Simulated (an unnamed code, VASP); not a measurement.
# P (blue phosphorene, 1 layer) in two plane-wave programs, part 2 of 2

Wanted: the spread between two codes on one cell, functional and k mesh. Of the first pair: The structure shown is the start of the unnamed-code relaxation below; VASP solves that cell, so the two are compared at the walk's first step.

VASP 6.6.1 and the unnamed code.

So far: The starting structure; the unnamed code: relaxation, PBE; VASP: single point, PBE, start cell, pair 1.

### Step 3. VASP: single point, PBE, start cell, pair 1 (continued)

Level of this step: PBE; plane waves and PAW (P) (VASP).

Numbers of over 12 decimals in the logs are rounded to 6 here.

OUTCAR, selected parts (step 3):

```text
ion  position               nearest neighbor table
   1  0.667  0.333  0.473-   2 2.26   2 2.26   2 2.26
   2  0.333  0.667  0.527-   1 2.26   1 2.26   1 2.26

  LATTYP: Found a hexagonal cell.
 ALAT       =     3.2800000000
 C/A-ratio  =     7.0853658537

 Subroutine GETGRP returns: Found 12 space group operations
 (whereof 12 operations were pure point group operations)

The static configuration has the point symmetry D_3d.

 Found     19 irreducible k-points:

   k-points           NKPTS =     19   k-points in BZ     NKDIM =     19   number of bands    NBANDS=     11

   dimension x,y,z NGX =    24 NGY =   24 NGZ =  160
   dimension x,y,z NGXF=    48 NGYF=   48 NGZF=  320

   ENCUT  =  400.0 eV  29.40 Ry    5.42 a.u.   5.35  5.35 37.90*2*pi/ulx,y,z

   NELECT =      10.0000    total number of electrons

 k-points in reciprocal lattice and weights: Automatic mesh
   0.00000000  0.00000000  0.00000000       0.007
   0.08333333 -0.00000000  0.00000000       0.042
   0.16666667 -0.00000000  0.00000000       0.042
   0.25000000 -0.00000000  0.00000000       0.042
   0.33333333 -0.00000000  0.00000000       0.042
   0.41666667 -0.00000000  0.00000000       0.042
   0.50000000 -0.00000000  0.00000000       0.021
   0.08333333  0.08333333  0.00000000       0.042
   0.16666667  0.08333333  0.00000000       0.083
[...]
0.33333333  0.25000000  0.00000000       0.083
   0.33333333  0.33333333  0.00000000       0.014

 dipolmoment           0.000000      0.000000     -0.000000 electrons x Angstroem

 average (electrostatic) potential at core
       1 -92.2234       2 -92.2234

 E-fermi :  -3.1710

 k-point     1 :       0.0000    0.0000    0.0000
  band No.  band energies     occupation
      1     -18.2448      2.00000
      2     -10.5647      2.00000
      3      -4.5616      2.00000
      4      -4.2692      2.00000
      5      -4.2692      2.00000
      6      -0.3438      0.00000
      7      -0.2403      0.00000
      8      -0.2403      0.00000
      9       1.1990      0.00000
     10       1.7238      0.00000
    ...

 k-point     2 :       0.0833   -0.0000    0.0000
  band No.  band energies     occupation
      1     -18.1330      2.00000
      2     -10.4903      2.00000
      3      -5.1495      2.00000
      4      -4.5171      2.00000
      5      -4.4968      2.00000
      6      -0.5548      0.00000
      7       0.0759      0.00000
      8       0.5070      0.00000
      9       1.3441      0.00000
     10       1.8390      0.00000
    ...

 k-point     3 :       0.1667   -0.0000    0.0000
  band No.  band energies     occupation
      1     -17.8000      2.00000
      2     -10.3129      2.00000
      3      -6.7326      2.00000
      4      -5.0526      2.00000
      5      -4.3332      2.00000
      6      -1.2236      0.00000
      7       0.7126      0.00000
      8       1.4703      0.00000
      9       1.7503      0.00000
     10       2.2602      0.00000
    ...

  Total       -0.0528482     -0.0528482     -0.0767371      0.0000000      0.0000000      0.0000000
  in kB       -0.3910450     -0.3910449     -0.5678079      0.0000000      0.0000000      0.0000000
  external PRESSURE =      -0.4499659 kB  Pullay stress =       0.0000000 kB

  energy-cutoff  :      400.00
  volume of cell :      216.53
      direct lattice vectors                 reciprocal lattice vectors
     3.280000000  0.000000000  0.000000000     0.304878049  0.176021444  0.000000000
    -1.640000000  2.840563000  0.000000000     0.000000000  0.352042887  0.000000000
     0.000000000  0.000000000 23.240000000     0.000000000  0.000000000  0.043029260

 POSITION                                       TOTAL-FORCE (eV/Angst)
 -----------------------------------------------------------------------------------
      1.64000      0.94685     11.00000         0.000000      0.000000      0.058725
      0.00000      1.89371     12.24000        -0.000000     -0.000000     -0.058725
 -----------------------------------------------------------------------------------
    total drift:                               -0.000255     -0.000000     -0.000000

  FREE ENERGIE OF THE ION-ELECTRON SYSTEM (eV)
  ---------------------------------------------------
  free  energy   TOTEN  =       -10.7329355550 eV

  energy  without entropy=      -10.7329355539  energy(sigma->0) =      -10.73293555

 vacuum level on the upper side and lower side of the slab         2.001         2.001

 total charge
# of ion       s       p       d       tot
------------------------------------------
    1        1.096   1.354   0.000   2.450
    2        1.096   1.354   0.000   2.450
--------------------------------------------------
tot          2.192   2.708   0.000   4.900

[... 3 further parts left out ...]
```

### Step 4. Comparison

Known differences besides the potentials themselves: the cutoff is 420 eV in the unnamed code and 400 eV in VASP. Total energies have different zeros and are not compared.

Forces (eV/Å; atoms numbered as in POSCAR):

```
atom       unnamed x, y, z          VASP x, y, z
  P1  0.000, 0.000, -0.026   0.000, 0.000, 0.059
  P2   0.000, 0.000, 0.026  0.000, 0.000, -0.059
```

The forces differ by 49 meV/Å r.m.s., which is 145.0 % of the r.m.s. force of 0.034 eV/Å (both taken over all components). Where the cell holds vacuum, a pressure given here is an average over it and none of the material.

### Step 5. The unnamed code: relaxation, PBE

This run makes the geometry at which the two programs are then compared.

The structure compared here is the end of the unnamed-code relaxation.

This is the run of step 2 again, met here at its other cell.

### Step 6. VASP: single point, PBE, cell relaxed in part, pair 2

The same cell, functional, mesh and smearing now go to VASP, with its own data sets.

Contents of INCAR:

```
SYSTEM = P
PREC = Accurate
ENCUT = 500
EDIFF = 1E-06
NELM = 120
ISMEAR = -1
SIGMA = 0.05
LREAL = .FALSE.
ALGO = Normal
GGA = PE
NBANDS = 11
LORBIT = 11
LWAVE = .FALSE.
LCHARG = .FALSE.
ISIF = 2
LDIPOL = .TRUE.
IDIPOL = 3
DIPOL = 0.5 0.5 0.5
LVHAR = .TRUE.
LASPH = .TRUE.
GGA_COMPAT = .FALSE.
EFERMI = MIDGAP
NELMDL = -8
```

Contents of POSCAR:

```
P
1.0
    3.2795995322      0.0000000000      0.0000000000
   -1.6397997661      2.8402165092      0.0000000000
    0.0000000000      0.0000000000     23.2400000000
P
2
Direct
    0.6666666666      0.3333333332      0.4732810838
    0.3333333332      0.6666666666      0.5267189162
```

Contents of KPOINTS:

```
Automatic mesh
0
Gamma
12 12 1
0 0 0
```

The projector-augmented-wave data sets are P (PBE family, release 64).

Started as:

```bash
> mpirun -np 1 vasp_std
```

Log:

```text
[... set-up lines as in an earlier step ...]
 entering main loop
       N       E                     dE             d eps       ncg     rms          rms(c)
DAV:   1     0.615792737217E+02    0.61579E+02   -0.29454E+03   418   0.579E+02
DAV:   2    -0.531972232912E+01   -0.66899E+02   -0.58050E+02   696   0.995E+01
DAV:   3    -0.107696155527E+02   -0.54499E+01   -0.54363E+01   594   0.392E+01
DAV:   4    -0.108278067014E+02   -0.58191E-01   -0.58115E-01   664   0.473E+00
[...]
DAV:  20    -0.107329615220E+02   -0.37367E-05   -0.52170E-08   508   0.824E-04    0.277E-03
DAV:  21    -0.107329638228E+02   -0.23008E-05   -0.56387E-08   484   0.990E-04    0.967E-04
DAV:  22    -0.107329640780E+02   -0.25523E-06   -0.41771E-09   399   0.365E-04
   1 F= -.10732964E+02 E0= -.10732964E+02  d E =-.100407E-08
```

OUTCAR, selected parts (step 6):

```text
  Total       -0.0636915     -0.0636915     -0.1197020      0.0000000      0.0000000      0.0000000
  in kB       -0.4713938     -0.4713938     -0.8859386      0.0000000      0.0000000      0.0000000
  external PRESSURE =      -0.6095754 kB  Pullay stress =       0.0000000 kB

 POSITION                                       TOTAL-FORCE (eV/Angst)
 -----------------------------------------------------------------------------------
      1.63980      0.94674     10.99905        -0.000000      0.000000      0.089798
     -0.00000      1.89348     12.24095         0.000000     -0.000000     -0.089798
 -----------------------------------------------------------------------------------
    total drift:                                0.000000      0.000000     -0.000000

  FREE ENERGIE OF THE ION-ELECTRON SYSTEM (eV)
  ---------------------------------------------------
  free  energy   TOTEN  =       -10.7329640780 eV

  energy  without entropy=      -10.7329640770  energy(sigma->0) =      -10.73296408

[... 1 part as in an earlier step ...]

[... 2 further parts left out ...]
[key lines of the parts left out:]
E-fermi :  -3.1670
```

### Step 7. Differences

What differs besides the data sets and the points named for the pairs above, as far as they apply: the cutoff is 420 eV in the unnamed code and 500 eV in VASP; the unnamed code's pressure holds a Pulay correction, VASP's none. Total energies have different zeros and are not compared.

The two programs side by side:

```
              quantity  unnamed  VASP  difference
        pressure (GPa)    0.01  -0.06       +0.07
gap on the k mesh (eV)   1.931  1.975      -0.043
```

Forces (eV/Å; atoms numbered as in POSCAR):

```
atom       unnamed x, y, z          VASP x, y, z
  P1   0.000, 0.000, 0.003   0.000, 0.000, 0.090
  P2  0.000, 0.000, -0.003  0.000, 0.000, -0.090
```

The forces differ by 50 meV/Å r.m.s., where the r.m.s. force is 0.002 eV/Å in the unnamed code and 0.052 eV/Å in VASP: the atoms lie near their places of rest in the unnamed code, so a percentage would say little (all taken over all components). A gap on the mesh is an upper bound, since the band edges may lie between its points. Where the cell holds vacuum, a pressure given here is an average over it and none of the material.

### Step 8. Results

- r.m.s. force difference (single point, PBE, start cell, pair 1): 49 meV/Å
- r.m.s. force difference (single point, PBE, cell relaxed in part, pair 2): 50 meV/Å
- difference in gap on the k mesh (single point, PBE, cell relaxed in part, pair 2): -0.043 eV

**Reading.** The r.m.s. force difference is 50 meV/Å (single point, PBE, cell relaxed in part, pair 2), beyond the 12 meV/Å picked in this series as the mark of a large difference. What causes the difference of the single point, PBE, start cell, pair 1 pair stays open here. What causes the difference of the single point, PBE, cell relaxed in part, pair 2 pair stays open here. Such differences can come from data sets, numerical settings and the points named under the comparisons, not from the functional's error against experiment.

[Lines on the potential files, build, host, timing and source positions are cut from VASP's logs without a mark.]

[Logs are printed without paths, hosts, clocks, repeated set-up lines and the standing remarks that a program may print on its own settings, such as how far it seeks lower states.]

[Hosts, paths, dates, database ids (printed as entryN), source tags and the programs' standing remarks are cut or masked in the printed files.]

[VASP runs that did not converge can be left out without a line of their own.]
